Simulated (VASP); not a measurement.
A convergence study with VASP on NbC (rock salt): a few settings are varied, all else stays as given below, so the limit is that of these other settings. The cell's lengths are 1 % over those of the tabulated start and one atom is moved, so it is off equilibrium.

```yaml
crystal:
  lattice:
    - [0.00000, 2.25735, 2.25735]
    - [2.25735, 0.00000, 2.25735]
    - [2.25735, 2.25735, 0.00000]
  atoms:
    - { symbol: Nb, position: [0.00000, 0.00000, 0.00000] }
    - { symbol: C, position: [0.48658, 0.51342, 0.51342] }
```

All values below come from PBE GGA, VASP's PBE PAW potentials (set 64) (plane waves; VASP). The last row used: 900 eV cut-off, 12×12×12 Γ-centred mesh, first-order Methfessel-Paxton smearing of 0.10 eV, potentials Nb_sv C_h.

Energies of different potentials or hybrids have different zeros.

| setting | E (eV/atom) | pressure (GPa) | plane waves |
|---|---|---|---|
| ENCUT = 300, POTCAR Nb_sv C | -10.2618 | -12.59 | 290 |
| ENCUT = 520, POTCAR Nb_sv C | -10.2546 | -5.60 | 636 |
| ENCUT = 900, POTCAR Nb_sv C | -10.2569 | -5.65 | 1424 |
| ENCUT = 300, POTCAR Nb_pv C | -10.1120 | -8.83 | 290 |
| ENCUT = 400, POTCAR Nb_pv C | -10.1110 | -2.06 | 444 |
| ENCUT = 520, POTCAR Nb_pv C | -10.1089 | -1.09 | 636 |
| ENCUT = 700, POTCAR Nb_pv C | -10.1105 | -1.17 | 982 |
| ENCUT = 900, POTCAR Nb_pv C | -10.1112 | -1.07 | 1424 |
| ENCUT = 300, POTCAR Nb_sv C_s | -10.2502 | -6.61 | 290 |
| ENCUT = 400, POTCAR Nb_sv C_s | -10.2533 | -6.07 | 444 |
| ENCUT = 520, POTCAR Nb_sv C_s | -10.2562 | -5.68 | 636 |
| ENCUT = 700, POTCAR Nb_sv C_s | -10.2565 | -5.62 | 982 |
| ENCUT = 900, POTCAR Nb_sv C_s | -10.2566 | -5.60 | 1424 |
| ENCUT = 300, POTCAR Nb_sv C_h | -10.0380 | -32.16 | 290 |
| ENCUT = 400, POTCAR Nb_sv C_h | -10.1327 | -22.81 | 444 |
| ENCUT = 520, POTCAR Nb_sv C_h | -10.2146 | -13.19 | 636 |
| ENCUT = 700, POTCAR Nb_sv C_h | -10.2524 | -7.12 | 982 |
| ENCUT = 900, POTCAR Nb_sv C_h | -10.2573 | -5.77 | 1424 |

Left out are rungs that failed or repeat a setting and relaxations that didn't move; long series are thinned to 24 rows.

The compound is NbC in the rock salt structure. The cell was not relaxed at this level, it is distorted from the ideal structure. The electron count is odd and the run is not spin-polarised, which forces a metal.
